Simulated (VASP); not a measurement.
# CBr₂F₂: training a force field on the fly

CBr₂F₂, molecule in box, 5 atoms in the cell. PBE, machine-learned force field trained on the fly; PAW potentials F, C, Br (PBE set).

## Input

INCAR.step1:
```
ALGO = Fast
ANDERSEN_PROB = 0.1
EDIFF = 1E-5
ENCUT = 400
IBRION = 0
ISIF = 2
ISMEAR = 0
ISYM = 0
LCHARG = F
LREAL = F
LWAVE = F
MDALGO = 1
ML_CTIFOR = 1E-6
ML_ICRITERIA = 0
ML_LMLFF = T
ML_MODE = train
ML_NMDINT = 1
ML_WTSIF = 1E-10
NELM = 100
NELMIN = 4
NSW = 160
POTIM = 0.7
PREC = Normal
RANDOM_SEED = 63175 0 0
SIGMA = 0.05
TEBEG = 300
```

INCAR.step2:
```
ALGO = Fast
EDIFF = 1E-5
ENCUT = 400
IBRION = 0
ISIF = 2
ISMEAR = 0
ISYM = 0
LANGEVIN_GAMMA = 10 10 10
LCHARG = F
LREAL = F
LWAVE = F
MDALGO = 3
ML_CTIFOR = 0.02
ML_LMLFF = T
ML_MODE = train
ML_NMDINT = 2
ML_WTSIF = 1E-10
NELM = 100
NELMIN = 4
NSW = 2500
POTIM = 0.7
PREC = Normal
RANDOM_SEED = 817454 0 0
SIGMA = 0.05
TEBEG = 180
TEEND = 375
```

INCAR.step3:
```
ALGO = Fast
EDIFF = 1E-5
ENCUT = 400
ISMEAR = 0
ISYM = 0
LCHARG = F
LREAL = F
LWAVE = F
ML_LMLFF = T
ML_MODE = refit
NELM = 100
NELMIN = 4
PREC = Normal
SIGMA = 0.05
```

INCAR.step4:
```
ENCUT = 400
IBRION = -1
ISMEAR = 0
ISYM = 0
LCHARG = F
LWAVE = F
ML_LMLFF = T
ML_MODE = run
NSW = 0
NWRITE = 2
PREC = Normal
SIGMA = 0.05
```

INCAR.step5:
```
ALGO = Fast
EDIFF = 1E-5
ENCUT = 400
ISMEAR = 0
ISYM = 0
LCHARG = F
LREAL = F
LWAVE = F
NELM = 100
NELMIN = 4
PREC = Normal
SIGMA = 0.05
```

INCAR.step6:
```
EDIFFG = -2E-4
ENCUT = 400
IBRION = 2
ISIF = 2
ISMEAR = 0
ISYM = 0
LCHARG = F
LWAVE = F
ML_LMLFF = T
ML_MODE = run
NSW = 300
NWRITE = 0
PREC = Normal
SIGMA = 0.05
```

INCAR.step9:
```
ENCUT = 400
IBRION = 5
ISMEAR = 0
ISYM = 0
LCHARG = F
LWAVE = F
ML_LMLFF = T
ML_MODE = run
NFREE = 2
NSW = 1
NWRITE = 0
POTIM = 0.01
PREC = Normal
SIGMA = 0.05
```

KPOINTS:
```
k-points
0
Gamma
  1 1 1
```

POSCAR.step1:
```
CBr2F2
1.0
    8.0000000000      0.0000000000      0.0000000000
    0.0000000000      9.0000000000      0.0000000000
    0.0000000000      0.0000000000      9.0000000000
F C Br
2 1 2
Direct
    0.3821750000      0.4491500000      0.6460222200
    0.6178250000      0.3527055600      0.5860555500
    0.5040749900      0.4520166700      0.5465333300
    0.4148124900      0.3993944400      0.3539777800
    0.6047249900      0.6472944400      0.5449888900
```

Commands (each step's output is kept before the next begins):
```
cat potpaw_PBE.64/F/POTCAR potpaw_PBE.64/C/POTCAR potpaw_PBE.64/Br/POTCAR > POTCAR
cp INCAR.step1 INCAR
cp POSCAR.step1 POSCAR
mpirun -np 4 vasp_gam > vasp.out
cp ML_ABN ../ML_AB
cp CONTCAR POSCAR
cp ../ML_AB ML_AB
cp INCAR.step2 INCAR
mpirun -np 4 vasp_gam > vasp.out
cp ML_ABN ../ML_AB
cp CONTCAR POSCAR
cp ../ML_AB ML_AB
cp INCAR.step3 INCAR
mpirun -np 4 vasp_gam > vasp.out
cp ML_FFN ../ML_FF
cp ../ML_FF ML_FF
rm ML_AB
cp INCAR.step4 INCAR
mpirun -np 4 vasp_gam > vasp.out
cp INCAR.step5 INCAR
mpirun -np 4 vasp_gam > vasp.out
cp INCAR.step6 INCAR
mpirun -np 4 vasp_gam > vasp.out
cp CONTCAR ../POSCAR.min
cp CONTCAR POSCAR
cp INCAR.step5 INCAR
mpirun -np 4 vasp_gam > vasp.out
cp INCAR.step4 INCAR
mpirun -np 4 vasp_gam > vasp.out
cp INCAR.step9 INCAR
mpirun -np 4 vasp_gam > vasp.out
# HESSEMAT: energy, positions and Cartesian Hessian from this step
cp HESSEMAT ../HESSEMAT
```

## Result

- Force error of the fit (eV/Å): 0.040
- Energy error of the fit (eV/atom): 0.0005
- DFT steps: 168

The training runs are MD at 180 to 375 K, 1.9 ps in all.

Between the relaxed minimum and a frame of the training run, the force field gives 0.172 eV and DFT 0.071 eV.

So the force field is off by 0.10 eV there.

ML_LOGFILE.step1:
```
# STATUS This line describes the overall status of each step.
# STATUS
# STATUS nstep ..... MD time step or input structure counter
# STATUS state ..... One-word description of step action
# STATUS             - "accurate"  (1) : Errors are low, force field is used
# STATUS             - "threshold" (2) : Errors exceeded threshold, structure is sampled from ab initio
# STATUS             - "learning"  (3) : Stored configurations are used for training force field
# STATUS             - "critical"  (4) : Errors are high, ab initio sampling and learning is enforced
# STATUS             - "predict"   (5) : Force field is used in prediction mode only, no error checking
# STATUS             - "predfast"  (6) : Prediction mode only, no error checking, no error estimates
# STATUS             - "interval"  (7) : Errors exceeded threshold, but too close to last sampling (ML_NMDINT)
# STATUS is ........ Integer representation of above one-word description (integer in parenthesis)
# STATUS doabin .... Perform ab initio calculation (T/F)
# STATUS iff ....... Force field available (T/F, False after startup hints to possible convergence problems)
[... 34 lines left out ...]
BEEF                  157   3.43920090E-06   2.57889624E-03   1.22924859E-03   1.00000000E-06   7.20323241E-02   4.16049474E-02
BEEF                  158   3.32914955E-06   2.41052392E-03   1.14564811E-03   1.00000000E-06   7.02963886E-02   4.08645404E-02
BEEF                  159   3.33583064E-06   2.33781153E-03   1.10507055E-03   1.00000000E-06   6.88981647E-02   4.02232324E-02
BEEF                  160   3.26062026E-06   2.19913128E-03   1.04176740E-03   1.00000000E-06   6.84576682E-02   4.01792798E-02
ERR                   157   8.94399766E-05   6.73301010E-03   4.12544828E+00
ERR                   158   8.76272548E-05   6.60441105E-03   4.16973085E+00
ERR                   159   8.83705223E-05   6.72993571E-03   4.15627118E+00
ERR                   160   8.68643441E-05   6.62361936E-03   4.16986133E+00
```

ML_LOGFILE.step2:
```
# STATUS This line describes the overall status of each step.
# STATUS
# STATUS nstep ..... MD time step or input structure counter
# STATUS state ..... One-word description of step action
# STATUS             - "accurate"  (1) : Errors are low, force field is used
# STATUS             - "threshold" (2) : Errors exceeded threshold, structure is sampled from ab initio
# STATUS             - "learning"  (3) : Stored configurations are used for training force field
# STATUS             - "critical"  (4) : Errors are high, ab initio sampling and learning is enforced
# STATUS             - "predict"   (5) : Force field is used in prediction mode only, no error checking
# STATUS             - "predfast"  (6) : Prediction mode only, no error checking, no error estimates
# STATUS             - "interval"  (7) : Errors exceeded threshold, but too close to last sampling (ML_NMDINT)
# STATUS is ........ Integer representation of above one-word description (integer in parenthesis)
# STATUS doabin .... Perform ab initio calculation (T/F)
# STATUS iff ....... Force field available (T/F, False after startup hints to possible convergence problems)
[... 32 lines left out ...]
SPRSC                2500       166       166 F         46        46 C         30        30 Br        42        41
BEEF                 2497   4.17851277E-05   5.65097020E-03   2.81371738E-03   2.00000000E-02   6.88529399E-02   4.02241744E-02
BEEF                 2498   4.15489491E-05   5.69320501E-03   2.82258710E-03   2.00000000E-02   6.86859783E-02   4.01715818E-02
BEEF                 2499   4.13040238E-05   5.74600622E-03   2.83806054E-03   2.00000000E-02   6.84820120E-02   4.01265574E-02
BEEF                 2500   2.22285821E-05   6.24063905E-03   3.04504591E-03   2.00000000E-02   5.70026319E-02   3.73080377E-02
ERR                     0   8.69273797E-05   6.63061836E-03   4.17096279E+00
ERR                   130   1.13128077E-04   6.82686540E-03   3.97512514E+00
ERR                  2500   1.33677404E-04   8.47434249E-03   4.21006727E+00
```

ML_LOGFILE.step3:
```
# STATUS This line describes the overall status of each step.
# STATUS
# STATUS nstep ..... MD time step or input structure counter
# STATUS state ..... One-word description of step action
# STATUS             - "accurate"  (1) : Errors are low, force field is used
# STATUS             - "threshold" (2) : Errors exceeded threshold, structure is sampled from ab initio
# STATUS             - "learning"  (3) : Stored configurations are used for training force field
# STATUS             - "critical"  (4) : Errors are high, ab initio sampling and learning is enforced
# STATUS             - "predict"   (5) : Force field is used in prediction mode only, no error checking
# STATUS             - "predfast"  (6) : Prediction mode only, no error checking, no error estimates
# STATUS             - "interval"  (7) : Errors exceeded threshold, but too close to last sampling (ML_NMDINT)
# STATUS is ........ Integer representation of above one-word description (integer in parenthesis)
# STATUS doabin .... Perform ab initio calculation (T/F)
# STATUS iff ....... Force field available (T/F, False after startup hints to possible convergence problems)
[... 20 lines left out ...]
# BEEF bee_ave_stress ... Bayesian error estimate of stresses (average) (kB)
# BEEF              nstep       bee_energy    bee_max_force    bee_ave_force        threshold   bee_max_stress   bee_ave_stress
# BEEF                  2                3                4                5                6                7                8
# SPRSC This line shows the results of sparsification regarding the number
# SPRSC of reference structures and local reference configurations.
# SPRSC
STATUS                  0  learning  3      T      F         0         0
STATUS                  1  accurate  1      F      T         1         1
SPRSC                   0       166       166 F         46        46 C         30        30 Br        41        41
ERR                     0   5.45897939E-04   3.97282056E-02   1.45439790E-01
```

Limits: the refit leaves out ML_WTSIF, which the training sets, so it also fits the stress of the vacuum and its force errors grow; set it there too.

VASP 6.6.1 took 153 s on 4 cores (Intel Xeon 6975P-C (Granite Rapids)), a shared host.
